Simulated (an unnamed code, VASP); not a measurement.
# CuCl in two plane-wave programs, part 2 of 2

One calculation is typed for both programs; each brings its own data sets and cutoff. How far apart do they land? The cell is generated by rule, not measured, and may not be a known phase. The cell is taken from a series of runs on this material, whose earlier steps may have relaxed or scaled it; both programs get it as it stands.

VASP 6.6.1 and the unnamed code.

So far: Set-up; VASP: relaxation of cell and atoms, PBEsol.

The structure was built from a prototype and need not be the compound's stable phase.

### Step 3. The unnamed code: relaxation of cell and atoms, PBEsol

Level of this step: the unnamed code beside VASP: Kohn-Sham DFT, plane waves, PBEsol (unnamed code).

The unnamed code runs on its PAW soft_1 files.

The same cell, functional and mesh now go to the unnamed code, which takes its cutoff from its data sets.

input.yaml

```yaml
crystal:
  lattice:
    - [2.4983457058, -6.4529874718, 0.0]
    - [2.4983457058, 6.4529874718, 0.0]
    - [0.0, 0.0, 5.2376367979]
  atoms:
    - { symbol: Cu, position: [0.25, 0.25, 0.0] }
    - { symbol: Cu, position: [0.75, 0.75, 0.0] }
    - { symbol: Cu, position: [0.5, 0.0, 0.0] }
    - { symbol: Cu, position: [0.0, 0.5, 0.0] }
    - { symbol: Cl, position: [0.3791817161, 0.6208182839, 0.767717517] }
    - { symbol: Cl, position: [0.8791817161, 0.1208182839, 0.232282483] }
    - { symbol: Cl, position: [0.6208182839, 0.3791817161, 0.232282483] }
    - { symbol: Cl, position: [0.1208182839, 0.8791817161, 0.767717517] }
kpoints:
  mp_grid: { grid: [6, 6, 6] }
hamiltonian:
  xc: pbesol
  pseudopotentials: { kind: paw, paw: { folder: soft_1 }, xc_functional: pbe }
scf:
  occupations: { method: fixed }
output:
  forces: true
  stress: true
  eigenvalues: true
relax:
  adjacent_minimum: "off"
  f_tol: 0.001
  max_steps: 60
  cell: { stress_tol: 0.01 }
```

Started as:

```bash
$ dft run input.yaml --threads 4 --pin off --max-ram 10240MiB --backend cpu --events-out ev --progress --plain --runs-dir out
```

Numbers of over 12 decimals in the logs are rounded to 6 here.

Output:

```text
Engine: dft, aarch64-unknown-linux-gnu
Pseudopotentials: kind: paw
Pseudopotential: Cu, paw, valence charge 19, recommended cutoff 420 eV (normal), soft_1/Cu.paw
Pseudopotential: Cl, paw, valence charge 7, recommended cutoff 420 eV (normal), soft_1/Cl.paw
Functional definition: PBEsol
  exchange = pbesol_x
  correlation = pbesol_c
Crystal: 8 atoms, lattice volume = 168.880 Å³
Basis set: ecut = 420 eV, 3309 PW (Γ), exchange–correlation on 96×96×72 points (8 copies of the dense FFT grid, shifted against one another)
Bands: 63, of which v1, the nominal top of the filled ones, is band 52 counted from 1 (51 counted from 0)
Symmetry: 8 space group operations
Space group: Cmme (ITA 67), of the structure as read, at distance tolerance 5.5e-5 Å
k-points: 52 of 216
Non-local potential: Cu, projectors of the file, l = 0: 3, l = 1: 2, l = 2: 3, l = 3: 1
Non-local potential: Cl, projectors of the file, l = 0: 2, l = 1: 2, l = 2: 1
PAW form: soft (Blöchl's): semilocal exchange-correlation on the pseudo side does not see the compensation charge
PAW frozen core: Cu, regenerated for the run's functional, and the local potential with it (the file was generated under x = pbe(κ = 0.804, μ = 0.219515), c = pbe(β = 0.066725))
PAW frozen core: Cl, regenerated for the run's functional, and the local potential with it (the file was generated under x = pbe(κ = 0.804, μ = 0.219515), c = pbe(β = 0.066725))
PAW one-centre angular grid: Cu, 590 points (default); XC on 64 Gauss nodes
PAW one-centre angular grid: Cl, 110 points (default); XC on 64 Gauss nodes
Initial density: superposition of atomic densities (chi_scale 0.1, normalization cell, long waves kept (reshape's long-wave potential 0.10 eV rms))
Initial wavefunctions: pseudopotential atomic-orbital guess
Functional: x = pbesol(κ = 0.804, μ = 0.123457), c = pbesol(β = 0.046)
SCF iter   1: F=—  HF=-30604.570214 eV  |F-HF|=—  |Δ(HF+E_count)|=         —  Δρ=9.18e-2  dr2=1.72e1  ethr=3.10e-3  ⟨swp⟩=4.4  Hψ=11116  notcnv=0  defer=445
preconditioner: auto → Resta (q_TF=auto, 2.517 Å⁻¹)  ε∞=6.3  [insulator: Δε(μ)=1.766 eV  Ē_g=10.539 eV  n_scr=42 (ndim 8)  ℏωp=24.2 eV  f_vac=0.213  ε∞_Penn≈6.3]
SCF iter   2: F=—  HF=-30601.284475 eV  |F-HF|=—  |Δ(HF+E_count)|=    3.29e0  Δρ=6.02e-2  dr2=2.92e0  ethr=3.10e-3  ⟨swp⟩=3.1  Hψ=7017  notcnv=0  defer=465
SCF iter   3: F=—  HF=-30600.418770 eV  |F-HF|=—  |Δ(HF+E_count)|=   8.66e-1  Δρ=1.86e-2  dr2=1.33e0  ethr=2.81e-3  ⟨swp⟩=2.1  Hψ=6386  notcnv=0  defer=453
SCF iter   4: F=—  HF=-30600.220462 eV  |F-HF|=—  |Δ(HF+E_count)|=   1.98e-1  Δρ=8.01e-3  dr2=2.40e-1  ethr=1.28e-3  ⟨swp⟩=2.1  Hψ=4313  notcnv=0  defer=467
SCF iter   5: F=—  HF=-30600.273835 eV  |F-HF|=—  |Δ(HF+E_count)|=   5.34e-2  Δρ=9.99e-3  dr2=1.30e-1  ethr=2.31e-4  ⟨swp⟩=2.5  Hψ=4827  notcnv=0  defer=468
SCF iter   6: F=—  HF=-30600.244639 eV  |F-HF|=—  |Δ(HF+E_count)|=   2.92e-2  Δρ=6.01e-3  dr2=3.39e-2  ethr=1.25e-4  ⟨swp⟩=2.5  Hψ=6427  notcnv=0  defer=466
SCF iter   7: F=—  HF=-30600.240796 eV  |F-HF|=—  |Δ(HF+E_count)|=   3.84e-3  Δρ=1.56e-3  dr2=3.32e-3  ethr=3.26e-5  ⟨swp⟩=2.0  Hψ=4126  notcnv=0  defer=468
SCF iter   8: F=—  HF=-30600.243932 eV  |F-HF|=—  |Δ(HF+E_count)|=   3.14e-3  Δρ=4.75e-4  dr2=3.58e-4  ethr=3.19e-6  ⟨swp⟩=2.0  Hψ=4750  notcnv=0  defer=468
SCF iter   9: F=—  HF=-30600.244152 eV  |F-HF|=—  |Δ(HF+E_count)|=   2.20e-4  Δρ=1.27e-4  dr2=3.34e-5  ethr=3.44e-7  ⟨swp⟩=2.0  Hψ=4726  notcnv=0  defer=412
SCF iter  10: F=—  HF=-30600.244258 eV  |F-HF|=—  |Δ(HF+E_count)|=   1.06e-4  Δρ=3.19e-5  dr2=1.74e-6  ethr=3.21e-8  ⟨swp⟩=2.0  Hψ=4830  notcnv=0  defer=317
SCF iter  11: F=—  HF=-30600.244263 eV  |F-HF|=—  |Δ(HF+E_count)|=   4.72e-6  Δρ=1.81e-5  dr2=4.76e-7  ethr=1.67e-9  ⟨swp⟩=2.0  Hψ=4816  notcnv=0  defer=335
SCF iter  12: F=—  HF=-30600.244263 eV  |F-HF|=—  |Δ(HF+E_count)|=   3.63e-7  Δρ=1.31e-5  dr2=2.29e-7  ethr=4.58e-10  ⟨swp⟩=2.0  Hψ=5572  notcnv=0  defer=348
SCF iter  13: F=-30600.244263 eV  HF=-30600.244263 eV  |F-HF|=1.07e-8  |Δ(HF+E_count)|=   2.20e-8  Δρ=5.15e-6  dr2=4.95e-8  ethr=9.62e-11  ⟨swp⟩=13.0  Hψ=18523  notcnv=0
SCF 1 converged in 13 iterations: F = -30600.244263 eV  dr2 = 4.95e-8
  greatest PAW one-centre occupation: 1.000 electrons in one spin orbital (limit 2), on the Cu atom at site 3 (counted from 0), in its partial waves of l = 0
relax step   1: F+E_penalty+E_count = -30600.24426297 eV  Δ(F+E_penalty+E_count) = +0.000e0 eV  max|allowed force component| = 3.241e-4 eV/Å  Δτ_max = 0.0000 Å  P = -0.012 GPa  Ω = 168.880 Å³  (13 SCF iters, dr2 threshold 1.00e-7 eV, accepted)
[...]
relax step   6: F+E_penalty+E_count = -30600.24481306 eV  Δ(F+E_penalty+E_count) = -2.395e-5 eV  max|allowed force component| = 7.391e-5 eV/Å  Δτ_max = 0.0003 Å  P = +0.000 GPa  Ω = 167.909 Å³  energy of the carried Pulay correction = +4.741e-4 eV  (10 SCF iters, accepted)
[...]
relax step   7: F+E_penalty+E_count = -30600.24433341 eV  Δ(F+E_penalty+E_count) = +4.796e-4 eV  max|allowed force component| = 7.925e-5 eV/Å  Δτ_max = 0.0000 Å  P = +0.001 GPa  Ω = 167.909 Å³  stress off target by 1.73e-3 GPa  SCF on the basis re-selected at this cell (its energy is not comparable with the rows above)  (9 SCF iters)
basis re-selected at this cell: Δ(F+E_penalty+E_count) = +4.796e-4 eV, ΔP = +0.001 GPa vs the last step (what re-selecting the basis moved, of the pressure what is left beyond the Pulay correction that the steps carried, after the strain that the cell walked since its last selection, with what the two solves' SCF thresholds leave and, on support functions, any second-order correction that the steps lacked; it is no m [...]
SCF converged after 9 iterations
Free energy (F): -30600.244333 eV
Harris-Foulkes:  -30600.244333 eV  (|F-HF|=0.00e0)
Internal energy: -30600.244333 eV  (E = F + TS)
E sigma→0 (E₀):  -30600.244333 eV
Fermi energy:    6.171390 eV
--- Per-component energies (eV) ---
  E_band       = -2201.942462
  E_kinetic    = 1651.899819
  E_local      = -28885.126422  (includes V_loc(G=0)·N_el)
  E_nonlocal   = 3752.110899
  E_hartree    = 12562.617114
  E_xc         = -690.695666
  E_vxc        = -807.702818  (∫ρ·V_xc dr)
  E_paw        = -9718.684498  (= ΣΔE_a)
  E_vpaw       = -3038.362546  (= ΣTr[D̂ρ^β])
  E_aug_tail   = 0.004262  (compensation charges beyond the density's cutoff)
  E_ewald      = -9273.508381
  E_core_change = 1.138539  (= ΣΔE_core)
  E_smearing   = -0.000000  (= −TS)
  E_closure    = 0.000000  (closes the sum)
  Σ components = -30600.244333   (vs F -30600.244333, Δ=0.00e0)
--- Forces (eV/Å), atoms counted from 1 ---
  atom   1  Cu     0.00000000     0.00000000     0.00000000
  atom   2  Cu     0.00000000     0.00000000     0.00000000
  atom   3  Cu     0.00000000    -0.00000000     0.00000000
  atom   4  Cu     0.00000000     0.00000000     0.00000000
  atom   5  Cl     0.00000000     0.00007925    -0.00002647
  atom   6  Cl     0.00000000     0.00007925     0.00002647
  atom   7  Cl     0.00000000    -0.00007925     0.00002647
  atom   8  Cl     0.00000000    -0.00007925    -0.00002647
  max |Σ_I F_I| component: 8.33e-17 eV/Å
--- Stress (GPa, compression-positive) ---
       -0.000004       0.000000       0.000000
        0.000000       0.001141       0.000000
        0.000000       0.000000       0.001729
  P = ⅓ Tr σ = 0.0010 GPa (0.010 kbar)
--- Band table (eV; the first three rows and the last of 52) ---
  k-point 0: bands = [... 48 lower, 5.5091, 5.5865, 5.6052, 6.0430, 7.1877, 8.3645, 10.0508, 10.7159, ... 7 higher]
  k-point 1: bands = [... 48 lower, 5.5305, 5.5313, 5.6316, 6.0506, 7.4807, 8.4287, 10.0595, 10.9810, ... 7 higher]
  k-point 2: bands = [... 48 lower, 5.4592, 5.5549, 5.6478, 6.0714, 8.1260, 8.5945, 10.0512, 10.6531, ... 7 higher]
  k-point 51: bands = [... 48 lower, 5.1944, 5.8111, 5.8256, 5.9985, 8.9022, 8.9396, 9.8259, 10.5056, ... 7 higher]
--- Relaxed structure (6 steps of the walk, 6 accepted, 1 SCFs on fresh bases) ---
  F+E_penalty+E_count = -30600.24433341 eV   max|allowed force component| = 7.925e-5 eV/Å   (the final SCF, on the basis selected at the relaxed cell)
  cell:  # Å, volume = 167.9092 Å³
    - [2.500169, -6.453253, 0.0]
    - [2.500169, 6.453253, 0.0]
    - [0.0, 0.0, 5.203511]
  atoms:
    - { symbol: Cu, position: [0.25, 0.25, 0] }
    - { symbol: Cu, position: [0.750000, 0.750000, 0] }
    - { symbol: Cu, position: [0.5, 0.0, 0] }
    - { symbol: Cu, position: [0.0, 0.5, 0] }
    - { symbol: Cl, position: [0.379176, 0.620824, 0.766500] }
    - { symbol: Cl, position: [0.879176, 0.120824, 0.233500] }
    - { symbol: Cl, position: [0.620824, 0.379176, 0.233500] }
    - { symbol: Cl, position: [0.120824, 0.879176, 0.766500] }
```

Run time: 69 s. Hardware: 4 threads of Arm Neoverse V1, shared host; peak memory 0.81 GiB.

The column dr2 measures how far the density is from self-consistency, as an energy; F and HF (Harris–Foulkes) agree once it is small.

### Step 4. Differences

Known differences besides the PAW data sets themselves: fixed occupations in the unnamed code, narrow Gaussian smearing in VASP; the data sets hold 104 valence electrons in the unnamed code (PAW soft_1 files) and 72 in VASP; the cutoff is 420 eV in the unnamed code and 600 eV in VASP; the unnamed code makes its cores anew for this functional, VASP keeps those of its PBE data sets; the unnamed code adds a Pulay correction to the stress that steers its cell, VASP none. Total energies have different zeros and are not compared.

Compared:

```tsv
quantity	unnamed code	VASP	difference
volume (Å³)	167.91	169.29	-0.81 %
edge a after relaxation, in the typed setting (Å)	6.921	6.926	-0.08 %
edge c after relaxation, in the typed setting (Å)	5.204	5.240	-0.69 %
```

### Step 5. Outcome

| Item | Value |
| --- | --- |
| difference in volume (relaxation of cell and atoms, PBEsol) | -0.81 % |

What this shows: The difference in volume is -0.81 % (relaxation of cell and atoms, PBEsol), within the 1.2 % picked in this series as the mark of a large difference, as far as the stopping tolerances let one tell. How closely two codes agree says nothing of how well the functional describes the real material.

[Lines on the potential files, build, host, timing and source positions are cut from VASP's logs without a mark.]

[Logs are printed without paths, hosts, clocks, repeated set-up lines and the standing remarks that a program may print on its own settings, such as how far it seeks lower states.]

[Hosts, paths, dates, database ids (printed as entryN), source tags and the programs' standing remarks are cut or masked in the printed files.]
